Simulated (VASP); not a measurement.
# BiP: band edges, masses and strain, part 3 of 3

Wanted: where the band edges of BiP lie, how heavy the carriers are and how strain moves the gap. The cell is generated by rule, not measured, and may not be a known phase.

VASP 6.6.1, plane waves and PAW; the level of theory is named at each step.

So far, least gap on mesh and path (eV): step 4 (bands with spin-orbit coupling) 0.0450.

The structure was built from a prototype and need not be the compound's stable phase.

## Step 6: Bands with HSE06

This step: HSE06; plane waves and PAW (Bi_d, P); invented cell (VASP 6.6.1).

A quarter of screened exact exchange corrects much of the semilocal gap error; its cost forces a coarser mesh.

INCAR reads:

```
SYSTEM = BiP
PREC = Accurate
ENCUT = 400
EDIFF = 1E-06
NELM = 100
ISMEAR = 0
SIGMA = 0.02
LREAL = .FALSE.
ALGO = Normal
LHFCALC = .TRUE.
AEXX = 0.25
GGA = PE
HFSCREEN = 0.2
LASPH = .TRUE.
NBANDS = 16
PRECFOCK = Fast
LORBIT = 11
LWAVE = .FALSE.
LCHARG = .FALSE.
KPAR = 4
ISIF = 2
```

POSCAR reads:

```
BiP
1.0
    0.0000000000      2.9300000000      2.9300000000
    2.9300000000      0.0000000000      2.9300000000
    2.9300000000      2.9300000000      0.0000000000
Bi P
1 1
Direct
    0.0000000000      0.0000000000      0.0000000000
    0.5000000000      0.5000000000      0.5000000000
```

KPOINTS reads:

```
Automatic mesh
0
Gamma
4 4 4
0 0 0
```

KPOINTS_OPT reads:

```
Line mode
8
Line-mode
Reciprocal
  0.00000000   0.00000000   0.00000000 GAMMA
  0.50000000   0.00000000   0.50000000 X

  0.50000000   0.00000000   0.50000000 X
  0.50000000   0.25000000   0.75000000 W

  0.50000000   0.25000000   0.75000000 W
  0.37500000   0.37500000   0.75000000 K

  0.37500000   0.37500000   0.75000000 K
  0.00000000   0.00000000   0.00000000 GAMMA

  0.00000000   0.00000000   0.00000000 GAMMA
  0.50000000   0.50000000   0.50000000 L

  0.50000000   0.50000000   0.50000000 L
  0.62500000   0.25000000   0.62500000 U

  0.62500000   0.25000000   0.62500000 U
  0.50000000   0.25000000   0.75000000 W

  0.50000000   0.25000000   0.75000000 W
  0.50000000   0.50000000   0.50000000 L

  0.50000000   0.50000000   0.50000000 L
  0.37500000   0.37500000   0.75000000 K

  0.62500000   0.25000000   0.62500000 U
  0.50000000   0.00000000   0.50000000 X
```

Potentials, in the order of the species: Bi_d and P (LDA family, release 64).

The WAVECAR or CHGCAR of an earlier step is read.

The run is started by

```console
$ mpirun -np 4 vasp_std
```

What it wrote:

```text
[banner, memory and clock lines left out]
running    4 mpi-ranks, on    1 nodes
 distrk:  each k-point on    1 cores,    4 groups
 distr:  one band on    1 cores,    1 groups

 POSCAR found type information on POSCAR BiP
 POSCAR found :  2 types and       2 ions
 [... a notice as in an earlier step ...]

 LDA part: xc-table for (Slater+PW92), standard interpolation
 found WAVECAR, reading the header
 POSCAR, INCAR and KPOINTS ok, starting setup
 FFT: planning ... GRIDC
 FFT: planning ... GRID_SOFT
 FFT: planning ... GRID
 reading WAVECAR
 the WAVECAR file was read successfully
 initial charge from wavefunction
 entering main loop
       N       E                     dE             d eps       ncg     rms          rms(c)
DAV:   1    -0.106731869710E+02   -0.10673E+02   -0.37949E-01   312   0.595E+00    0.134E+00
DAV:   2    -0.106844035774E+02   -0.11217E-01   -0.51256E-02   296   0.936E-01    0.859E-01
DAV:   3    -0.106890546595E+02   -0.46511E-02   -0.35660E-03   344   0.268E-01    0.501E-01
DAV:   4    -0.106885281124E+02    0.52655E-03   -0.96921E-04   336   0.179E-01    0.277E-01
DAV:   5    -0.106884820447E+02    0.46068E-04   -0.35458E-04   336   0.111E-01    0.166E-01
DAV:   6    -0.106884631389E+02    0.18906E-04   -0.28404E-05   344   0.557E-02    0.101E-01
DAV:   7    -0.106884512153E+02    0.11924E-04   -0.95010E-06   336   0.310E-02    0.524E-02
DAV:   8    -0.106884482811E+02    0.29342E-05   -0.37263E-06   320   0.144E-02    0.248E-02
DAV:   9    -0.106884476102E+02    0.67089E-06   -0.58364E-07   200   0.619E-03
   1 F= -.10688448E+02 E0= -.10688448E+02  d E =-.792300E-11
 Start KPOINTS_OPT (optional k-point list driver)
k-point batch [1-8\80]
       N       E                     dE             ncg
DAV:   1    -0.430376281785E+02   -0.26269E+04      256
DAV:   2    -0.131998290125E+04   -0.12769E+04      264
DAV:   3    -0.141058110441E+04   -0.90598E+02      344
DAV:   4    -0.141338516162E+04   -0.28041E+01      336
DAV:   5    -0.141346610602E+04   -0.80944E-01      384
DAV:   6    -0.141346932876E+04   -0.32227E-02      400
DAV:   7    -0.141346936685E+04   -0.38092E-04      360
DAV:   8    -0.141346936720E+04   -0.34697E-06      272
[...]
k-point batch [73-80\80]
       N       E                     dE             ncg
DAV:   1    -0.128590578398E+03   -0.49838E+04      256
DAV:   2    -0.139753219147E+04   -0.12689E+04      264
DAV:   3    -0.148560538459E+04   -0.88073E+02      376
DAV:   4    -0.148792325593E+04   -0.23179E+01      328
DAV:   5    -0.148799714965E+04   -0.73894E-01      368
DAV:   6    -0.148800142155E+04   -0.42719E-02      416
DAV:   7    -0.148800147019E+04   -0.48638E-04      360
DAV:   8    -0.148800147067E+04   -0.47890E-06      296
```

The job ended after 2 min (4 MPI ranks of Intel Xeon 6975P-C (Granite Rapids), shared host; peak memory 0.98 GiB).

OUTCAR, selected parts (step 6):

```text
   k-points           NKPTS =      8   k-points in BZ     NKDIM =     64   number of bands    NBANDS=     16

   NELECT =      20.0000    total number of electrons

  exchange ACFDT corr.  =         0.00000000  see jH, gK, PRB 81, 115126

 E-fermi :   7.2027

 k-point     1 :       0.0000    0.0000    0.0000
  band No.  band energies     occupation
    ...
      6      -8.2648      2.00000
      7       0.8643      2.00000
      8       5.0630      2.00000
      9       5.0630      2.00000
     10       5.0630      2.00000
     11      11.5960      0.00000
     12      11.5960      0.00000
     13      11.5960      0.00000
     14      13.1479      0.00000
     15      13.1479      0.00000
    ...

  Total       -0.7948747     -0.7948747     -0.7948747     -0.0000000      0.0000000     -0.0000000
  in kB      -25.3149094    -25.3149094    -25.3149094     -0.0000000      0.0000000     -0.0000000
  external PRESSURE =     -25.3149094 kB  Pullay stress =       0.0000000 kB

 POSITION                                       TOTAL-FORCE (eV/Angst)
 -----------------------------------------------------------------------------------
      0.00000      0.00000      0.00000         0.000000      0.000000      0.000000
      2.93000      2.93000      2.93000         0.000000     -0.000000      0.000000
 -----------------------------------------------------------------------------------
    total drift:                                0.000009      0.000009      0.000011

  FREE ENERGIE OF THE ION-ELECTRON SYSTEM (eV)
  ---------------------------------------------------
  free  energy   TOTEN  =       -10.6884476102 eV

  energy  without entropy=      -10.6884476102  energy(sigma->0) =      -10.68844761

[... 7 parts as in an earlier step ...]

[... 9 further parts left out ...]
```

The k-mesh is coarse for exact exchange; levels may shift by about 0.1 eV on a finer one.

Numbers from this step:

- SCF cycles: 9
- free energy (TOTEN): -10.69 eV
- Fermi energy: 7.203 eV
- pressure: -2.531 GPa
- least gap on mesh and path: 0.1794 eV
- least direct gap on mesh and path: 0.1794 eV
- valence top at k: 0.5, 0.5, 0.5
- conduction bottom at k: 0.5, 0.5, 0.5
- least direct gap at k: 0.5, 0.5, 0.5

The electronic bands at the labelled points (eV, zero at the valence-band top; v1 is the highest filled band, c1 the lowest empty one):

| point | v4 | v3 | v2 | v1 | c1 | c2 | c3 | c4 |
| --- | --- | --- | --- | --- | --- | --- | --- | --- |
| Γ | -6.25 | -2.05 | -2.05 | -2.05 | 4.48 | 4.48 | 4.48 | 6.03 |
| 0.57 of the way | -8.60 | -3.53 | -3.53 | -3.30 | 3.63 | 3.67 | 5.24 | 5.24 |
| X | -9.36 | -6.74 | -4.24 | -4.24 | 2.90 | 6.32 | 6.32 | 7.69 |
| 0.43 of the way | -9.94 | -6.54 | -4.63 | -3.17 | 3.57 | 4.46 | 6.58 | 7.27 |
| W | -10.93 | -5.73 | -5.73 | -0.42 | 1.03 | 5.64 | 5.64 | 7.89 |
| 0.43 of the way | -10.84 | -6.04 | -5.03 | -1.39 | 2.01 | 4.90 | 6.33 | 6.83 |
| K | -10.77 | -6.20 | -3.54 | -3.21 | 3.89 | 3.97 | 5.51 | 6.71 |
| 0.43 of the way | -9.64 | -4.20 | -1.10 | -0.50 | 0.67 | 1.03 | 4.76 | 7.25 |
| Γ | -6.25 | -2.05 | -2.05 | -2.05 | 4.48 | 4.48 | 4.48 | 6.03 |
| 0.57 of the way | -9.19 | -1.72 | -1.72 | -0.84 | 1.66 | 1.66 | 1.72 | 6.81 |
| L | -11.79 | -1.15 | -1.15 | 0.00 | 0.18 | 0.18 | 0.18 | 9.57 |
| 0.43 of the way | -11.57 | -3.74 | -2.25 | -1.79 | 1.61 | 1.86 | 3.62 | 7.75 |
| U | -10.77 | -6.20 | -3.54 | -3.21 | 3.89 | 3.97 | 5.51 | 6.71 |
| 0.57 of the way | -10.84 | -6.04 | -5.03 | -1.39 | 2.01 | 4.90 | 6.33 | 6.83 |
| W | -10.93 | -5.73 | -5.73 | -0.42 | 1.03 | 5.64 | 5.64 | 7.89 |
| 0.43 of the way | -11.32 | -4.53 | -4.46 | -0.57 | 0.64 | 4.39 | 4.94 | 7.33 |
| L | -11.79 | -1.15 | -1.15 | 0.00 | 0.18 | 0.18 | 0.18 | 9.57 |
| 0.57 of the way | -11.42 | -4.63 | -2.66 | -2.23 | 2.26 | 2.52 | 4.76 | 7.07 |
| K | -10.77 | -6.20 | -3.54 | -3.21 | 3.89 | 3.97 | 5.51 | 6.71 |
| jump to U | -10.77 | -6.20 | -3.54 | -3.21 | 3.89 | 3.97 | 5.51 | 6.71 |
| 0.43 of the way | -9.93 | -6.57 | -4.00 | -3.84 | 3.49 | 5.31 | 5.69 | 7.33 |
| X | -9.36 | -6.74 | -4.24 | -4.24 | 2.90 | 6.32 | 6.32 | 7.69 |

Of the projections kept (Bi, P), the largest for each band there; the rest of the weight can lie on other orbitals:

| point | v4 | v3 | v2 | v1 | c1 | c2 | c3 | c4 |
| --- | --- | --- | --- | --- | --- | --- | --- | --- |
| Γ | Bi 0.50 | P 0.61 | P 0.61 | P 0.61 | Bi 0.76 | Bi 0.76 | Bi 0.76 | Bi 1.00 |
| X | P 0.55 | Bi 0.59 | Bi 0.52 | Bi 0.52 | Bi 1.00 | Bi 0.58 | Bi 0.58 | P 0.64 |
| W | P 0.93 | Bi 0.57 | Bi 0.57 | P 0.79 | Bi 0.87 | P 0.74 | P 0.74 | Bi 0.73 |
| K | P 0.73 | Bi 0.58 | Bi 0.50 | Bi 0.53 | P 0.59 | Bi 0.64 | Bi 0.86 | P 0.68 |
| Γ | Bi 0.50 | P 0.61 | P 0.61 | P 0.61 | Bi 0.76 | Bi 0.76 | Bi 0.76 | Bi 1.00 |
| L | P 0.87 | P 0.89 | P 0.89 | P 0.55 | Bi 1.00 | Bi 1.00 | Bi 0.62 | P 0.73 |

The electronic bands as a text plot (rows in eV, shown from -8.0 to 4.8 only):

```
    4.5 |++++      +    +   +++++++             +          +  +
    4.0 |   +       +    +      ++ +           +     +        +
    3.5 | +  +++   ++           ++  +       + +      +    +  + +
    2.9 |       +++     + +                  +              +   +
    2.4 |                 +    +     +     +    +     +    +
    1.9 |   +          +   +          +     +         +   +
    1.3 |  +         ++    +  +           ++     +     + +
    0.8 |                   ++         +  ++      +++  + +
    0.3 |                               +++          +++++
   -0.3 |  *                ***         **        ***   *
   -0.8 |            **        *      **  *      *   *** *
   -1.3 | * *          *   *****    ** *****           ***
   -1.9 |*                 *    *******   ***   *      * **
   -2.4 | **        *   * *     **          **        *   ***
   -2.9 |   *      *      *    *           * **       *     **
   -3.5 |    **          *    *               **     *       **
   -4.0 |      ****         **              *             *    **
   -4.5 |         **    *                       *          *
   -5.1 |      *    *  *   *                     *  *
   -5.6 |            **   *                  *    **        *
   -6.1 |*      *   ** ***        *           ****           **
   -6.7 | *      ***            ** *                           **
   -7.2 |  *                        *
   -7.7 |                      *
         Γ       X    W  K        Γ      L     U  W     L   K|U X
```

## Step 7: What came out

```
gap, LDA                               : none
gap with spin-orbit coupling           : 0.0450 eV
gap, HSE06 without spin-orbit coupling : 0.179 eV
```

At this level the bands overlap or touch. HSE06, on a coarser mesh, gives 0.18 eV, a gap that the semilocal functional misses. Masses were not obtained, since there is no gap at this level. The strain response was not obtained, since there is no gap at this level.

[Lines on the potential files, build, host, timing and source positions are cut from VASP's logs without a mark.]

[Logs are printed without paths, hosts, clocks, repeated set-up lines and the standing remarks that a program may print on its own settings, such as how far it seeks lower states.]

[Hosts, paths, dates, database ids (printed as entryN), source tags and the programs' standing remarks are cut or masked in the printed files.]

[In band tables of VASP the shares of atoms and orbitals are scaled to a sum of 1 inside the atoms' spheres.]
